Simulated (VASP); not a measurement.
Method: PBEsol GGA, VASP's PBE PAW potentials (set 64) (plane waves; VASP).

VASP input:

POSCAR:
```
C
1
    1.2297615950    -2.1300090708     0.0000000000
    1.2297615950     2.1300090708     0.0000000000
    0.0000000000     0.0000000000     7.1920952279
C
4
Direct
  0.0000000000   0.0000000000   0.2500000000
  0.0000000000   0.0000000000   0.7500000000
  0.3333330000   0.6666670000   0.2500000000
  0.6666670000   0.3333330000   0.7500000000
```

INCAR:
```
SYSTEM = C
PREC = Accurate; ENCUT = 620; LREAL = .FALSE.
LASPH = .TRUE.
EDIFF = 1E-6; NELM = 100; ALGO = Normal
ISMEAR = 0; SIGMA = 0.05
GGA = PS
IBRION = 2; NSW = 40; ISIF = 3
EDIFFG = -0.02; PSTRESS = 50
LWAVE = .FALSE.; LCHARG = .FALSE.
```

### KPOINTS
```
Automatic mesh
0
Gamma
10 10 3
0 0 0
```

POTCAR, in this order: C (PBE.64 set). Program: vasp_std.

Output

File OSZICAR:
```
...
DAV:   2    -0.385505209586E+02    0.19118E-01   -0.30592E-02   800   0.138E+00    0.537E-01
DAV:   3    -0.385438448697E+02    0.66761E-02   -0.19931E-02   760   0.101E+00    0.723E-02
DAV:   4    -0.385438473110E+02   -0.24413E-05   -0.34024E-04   848   0.153E-01    0.525E-02
DAV:   5    -0.385438401403E+02    0.71707E-05   -0.24293E-05   816   0.508E-02    0.371E-03
DAV:   6    -0.385438410091E+02   -0.86884E-06   -0.82206E-07   640   0.754E-03
   2 F= -.37417509E+02 E0= -.37417509E+02  d E =0.731257E-02
       N       E                     dE             d eps       ncg     rms          rms(c)
DAV:   1    -0.385980879492E+02   -0.54248E-01   -0.35898E-01   720   0.597E+00    0.541E-01
DAV:   2    -0.385921116165E+02    0.59763E-02   -0.87891E-03   796   0.748E-01    0.299E-01
DAV:   3    -0.385899842299E+02    0.21274E-02   -0.63365E-03   748   0.566E-01    0.395E-02
DAV:   4    -0.385899831565E+02    0.10735E-05   -0.11274E-04   856   0.862E-02    0.277E-02
DAV:   5    -0.385899769324E+02    0.62241E-05   -0.80788E-06   788   0.292E-02    0.167E-03
DAV:   6    -0.385899768943E+02    0.38145E-07   -0.17936E-07   588   0.357E-03
   3 F= -.37436098E+02 E0= -.37436098E+02  d E =-.112766E-01
       N       E                     dE             d eps       ncg     rms          rms(c)
DAV:   1    -0.386466991431E+02   -0.56722E-01   -0.19587E+00   680   0.117E+01    0.945E-01
DAV:   2    -0.386065018845E+02    0.40197E-01   -0.53014E-02   688   0.180E+00    0.502E-01
DAV:   3    -0.385903735120E+02    0.16128E-01   -0.50816E-02   752   0.158E+00    0.133E-01
DAV:   4    -0.385904197781E+02   -0.46266E-04   -0.10614E-03   800   0.262E-01    0.109E-01
DAV:   5    -0.385903844247E+02    0.35353E-04   -0.21950E-04   796   0.135E-01    0.105E-02
DAV:   6    -0.385903939881E+02   -0.95635E-05   -0.13027E-05   836   0.311E-02    0.152E-02
DAV:   7    -0.385903954341E+02   -0.14459E-05   -0.88391E-06   800   0.226E-02    0.447E-03
DAV:   8    -0.385903952986E+02    0.13544E-06   -0.14430E-07   524   0.370E-03
   4 F= -.37458053E+02 E0= -.37458053E+02  d E =-.219556E-01
       N       E                     dE             d eps       ncg     rms          rms(c)
DAV:   1    -0.391012245724E+02   -0.51083E+00   -0.18969E+01   672   0.371E+01    0.298E+00
DAV:   2    -0.387272220496E+02    0.37400E+00   -0.50911E-01   704   0.562E+00    0.156E+00
DAV:   3    -0.385808766053E+02    0.14635E+00   -0.45767E-01   756   0.477E+00    0.390E-01
DAV:   4    -0.385813471547E+02   -0.47055E-03   -0.13351E-02   760   0.814E-01    0.217E-01
DAV:   5    -0.385810805712E+02    0.26658E-03   -0.94501E-04   844   0.292E-01    0.162E-02
DAV:   6    -0.385810838886E+02   -0.33174E-05   -0.21848E-05   820   0.385E-02    0.113E-02
DAV:   7    -0.385810961336E+02   -0.12245E-04   -0.20912E-05   764   0.376E-02    0.555E-03
DAV:   8    -0.385810960658E+02    0.67807E-07   -0.40116E-07   548   0.578E-03
   5 F= -.37513441E+02 E0= -.37513441E+02  d E =-.773427E-01
       N       E                     dE             d eps       ncg     rms          rms(c)
DAV:   1    -0.406211516121E+02   -0.20401E+01   -0.90731E+01   672   0.842E+01    0.662E+00
DAV:   2    -0.390460339187E+02    0.15751E+01   -0.23425E+00   736   0.124E+01    0.342E+00
DAV:   3    -0.384313402817E+02    0.61469E+00   -0.19100E+00   780   0.992E+00    0.824E-01
DAV:   4    -0.384305520767E+02    0.78820E-03   -0.47215E-02   780   0.168E+00    0.270E-01
DAV:   5    -0.384290528790E+02    0.14992E-02   -0.35997E-03   800   0.487E-01    0.300E-02
DAV:   6    -0.384290654856E+02   -0.12607E-04   -0.95867E-05   796   0.774E-02    0.228E-02
DAV:   7    -0.384290693814E+02   -0.38958E-05   -0.17945E-05   828   0.353E-02    0.677E-03
DAV:   8    -0.384290685094E+02    0.87202E-06   -0.15604E-06   556   0.112E-02
   6 F= -.37491124E+02 E0= -.37491124E+02  d E =-.550257E-01
       N       E                     dE             d eps       ncg     rms          rms(c)
DAV:   1    -0.397792038775E+02   -0.13501E+01   -0.42148E+01   672   0.520E+01    0.421E+00
DAV:   2    -0.389216132191E+02    0.85759E+00   -0.10271E+00   704   0.836E+00    0.233E+00
DAV:   3    -0.385615696639E+02    0.36004E+00   -0.12523E+00   772   0.768E+00    0.666E-01
DAV:   4    -0.385610909276E+02    0.47874E-03   -0.26569E-02   764   0.119E+00    0.547E-01
DAV:   5    -0.385583883874E+02    0.27025E-02   -0.54360E-03   768   0.607E-01    0.136E-01
DAV:   6    -0.385583127054E+02    0.75682E-04   -0.81134E-04   816   0.247E-01    0.539E-02
DAV:   7    -0.385583796169E+02   -0.66912E-04   -0.13645E-04   836   0.959E-02    0.612E-02
DAV:   8    -0.385583464627E+02    0.33154E-04   -0.49381E-05   736   0.537E-02    0.215E-02
DAV:   9    -0.385583406734E+02    0.57893E-05   -0.17818E-05   812   0.341E-02    0.559E-03
DAV:  10    -0.385583409574E+02   -0.28394E-06   -0.24483E-07   464   0.484E-03
   7 F= -.37534247E+02 E0= -.37534247E+02  d E =-.981491E-01
       N       E                     dE             d eps       ncg     rms          rms(c)
DAV:   1    -0.386025460000E+02   -0.44205E-01   -0.23138E+00   672   0.127E+01    0.103E+00
DAV:   2    -0.385574245495E+02    0.45121E-01   -0.59035E-02   712   0.191E+00    0.542E-01
DAV:   3    -0.385398008582E+02    0.17624E-01   -0.55412E-02   760   0.166E+00    0.134E-01
DAV:   4    -0.385398003008E+02    0.55741E-06   -0.96066E-04   784   0.255E-01    0.103E-01
DAV:   5    -0.385397246008E+02    0.75700E-04   -0.17259E-04   776   0.121E-01    0.759E-03
DAV:   6    -0.385397269290E+02   -0.23282E-05   -0.49253E-06   824   0.198E-02    0.759E-03
DAV:   7    -0.385397287682E+02   -0.18392E-05   -0.12320E-06   676   0.101E-02    0.137E-03
DAV:   8    -0.385397286087E+02    0.15948E-06   -0.15320E-07   400   0.314E-03
   8 F= -.37536478E+02 E0= -.37536478E+02  d E =-.100380E+00
       N       E                     dE             d eps       ncg     rms          rms(c)
DAV:   1    -0.385441650156E+02   -0.44362E-02   -0.49588E-02   672   0.184E+00    0.149E-01
DAV:   2    -0.385431876178E+02    0.97740E-03   -0.12469E-03   716   0.278E-01    0.794E-02
DAV:   3    -0.385428028476E+02    0.38477E-03   -0.12396E-03   760   0.246E-01    0.199E-02
DAV:   4    -0.385428029217E+02   -0.74094E-07   -0.19987E-05   776   0.369E-02    0.168E-02
DAV:   5    -0.385428005607E+02    0.23610E-05   -0.43457E-06   780   0.187E-02    0.201E-03
DAV:   6    -0.385428004645E+02    0.96216E-07   -0.32407E-07   412   0.503E-03
   9 F= -.37536531E+02 E0= -.37536531E+02  d E =-.100433E+00
       N       E                     dE             d eps       ncg     rms          rms(c)
DAV:   1    -0.385523152129E+02   -0.95147E-02   -0.22762E-01   716   0.517E+00    0.416E-01
DAV:   2    -0.385506108555E+02    0.17044E-02   -0.30562E-03   828   0.507E-01    0.252E-01
DAV:   3    -0.385497527341E+02    0.85812E-03   -0.14861E-03   740   0.305E-01    0.424E-02
DAV:   4    -0.385497439055E+02    0.88286E-05   -0.24462E-05   796   0.425E-02    0.264E-02
DAV:   5    -0.385497367939E+02    0.71117E-05   -0.10453E-05   800   0.251E-02    0.444E-03
DAV:   6    -0.385497366307E+02    0.16318E-06   -0.26664E-07   468   0.453E-03
  10 F= -.37523464E+02 E0= -.37523464E+02  d E =0.130677E-01
       N       E                     dE             d eps       ncg     rms          rms(c)
DAV:   1    -0.385480947106E+02    0.16421E-02   -0.16486E-01   716   0.444E+00    0.353E-01
DAV:   2    -0.385468949992E+02    0.11997E-02   -0.22931E-03   832   0.434E-01    0.214E-01
DAV:   3    -0.385463003752E+02    0.59462E-03   -0.10422E-03   740   0.257E-01    0.361E-02
DAV:   4    -0.385462944494E+02    0.59257E-05   -0.17155E-05   800   0.358E-02    0.225E-02
DAV:   5    -0.385462920798E+02    0.23696E-05   -0.76751E-06   812   0.216E-02    0.326E-03
DAV:   6    -0.385462921981E+02   -0.11825E-06   -0.15455E-07   452   0.338E-03
  11 F= -.37536970E+02 E0= -.37536970E+02  d E =-.438672E-03
```

**OUTCAR**
```
------------------------ aborting loop because EDIFF is reached ----------------------------------------
  FORCE on cell =-STRESS in cart. coord.  units (eV):
  Direction    XX          YY          ZZ          XY          YZ          ZX
  --------------------------------------------------------------------------------------
  Total        1.0067912      1.0067906      1.0049376      0.0000000      0.0000000      0.0000000
  in kB       49.8746215     49.8745923     49.7827970      0.0000000      0.0000000      0.0000000
  external PRESSURE =      -0.1559964 kB  Pullay stress =      50.0000000 kB
  volume of cell :       32.34
      direct lattice vectors                 reciprocal lattice vectors
     1.224854193 -2.121509071  0.000000000     0.408211853 -0.235681293 -0.000000000
     1.224854193  2.121509071  0.000000000     0.408211853  0.235681293 -0.000000000
     0.000000000  0.000000000  6.223161700    -0.000000000  0.000000000  0.160690024
 POSITION                                       TOTAL-FORCE (eV/Angst)
 -----------------------------------------------------------------------------------
      0.00000      0.00000      1.55579        -0.000000     -0.000000      0.000000
      0.00000      0.00000      4.66737         0.000000      0.000000     -0.000000
      1.22485      0.70717      1.55579         0.000000      0.000000     -0.000000
      1.22485     -0.70717      4.66737        -0.000000     -0.000000      0.000000
 -----------------------------------------------------------------------------------
    total drift:                                0.000000     -0.000000      0.000000
  FREE ENERGIE OF THE ION-ELECTRON SYSTEM (eV)
  ---------------------------------------------------
  free  energy   TOTEN  =       -38.5462921981 eV

  energy  without entropy=      -38.5462921981  energy(sigma->0) =      -38.54629220
  enthalpy is  TOTEN    =       -37.5369700824 eV   P V=        1.0093221156

 reached required accuracy - stopping structural energy minimisation
```
(Selected blocks of OUTCAR.)

CONTCAR:
```
C
   1.00000000000000
     1.2248541925391903   -2.1215090710439535    0.0000000000000000
     1.2248541925391903    2.1215090710439535    0.0000000000000000
     0.0000000000000000    0.0000000000000000    6.2231616996708716
  C
     4
Direct
     0.0000000000000000    0.0000000000000000    0.2500000000000000
     0.0000000000000000    0.0000000000000000    0.7500000000000000
     0.3333330000000032    0.6666669999999968    0.2500000000000000
     0.6666669999999968    0.3333330000000032    0.7500000000000000
```

File OUTCAR:
```
 val. band max:        5.0684621718   @ k =   0.3000   0.3000   0.0000

 cond. band min:       5.9496681784   @ k =   0.3000   0.3000   0.0000


 Fermi energy:         5.3028175606

 k-point     1 :       0.0000    0.0000    0.0000
  band No.  band energies     occupation
      1     -14.4677      2.00000
      2     -13.9316      2.00000
      3      -3.6713      2.00000
      4      -0.7808      2.00000
      5       2.4375      2.00000
      6       2.4376      2.00000
      7       2.4761      2.00000
      8       2.4761      2.00000
      9      10.1163      0.00000
     10      13.8157      0.00000
     11      13.8158      0.00000
     12      13.9140      0.00000

 k-point     2 :       0.1000   -0.0000    0.0000
  band No.  band energies     occupation
      1     -14.2250      2.00000
      2     -13.6961      2.00000
      3      -3.3748      2.00000
      4      -0.5097      2.00000
      5       1.4916      2.00000
      6       1.5702      2.00000
      7       1.9376      2.00000
      8       2.0011      2.00000
      9      10.3961      0.00000
     10      13.8571      0.00000
     11      14.0304      0.00000
     12      14.8254      0.00000

 k-point     3 :       0.2000   -0.0000    0.0000
  band No.  band energies     occupation
      1     -13.5005      2.00000
      2     -12.9930      2.00000
      3      -2.4934      2.00000
      4      -0.7487      2.00000
      5      -0.5969      2.00000
      6       0.2882      2.00000
      7       0.8829      2.00000
      8       0.9719      2.00000
      9      11.2390      0.00000
     10      13.6203      0.00000
     11      13.7550      0.00000
     12      14.0066      0.00000

 k-point     4 :       0.3000   -0.0000    0.0000
  band No.  band energies     occupation
      1     -12.3071      2.00000
      2     -11.8347      2.00000
      3      -3.4346      2.00000
      4      -3.2065      2.00000
      5      -1.0609      2.00000
      6      -0.1348      2.00000
...
```

Energy and stress use the plane-wave basis of the starting cell. Without a dispersion term in the relaxation, distances and binding between the weakly bound layers, chains or molecules are unreliable, and so is what depends on them.

The compound is C in the graphite structure. This run relaxes it under an external pressure of 5 GPa. Symmetry was kept, so distortions that lower it aren't found. Graphite is a semimetal: the gap between the printed band edges is an artefact of the 10×10×3 mesh, which misses the K point, near which the valence and conduction bands meet.
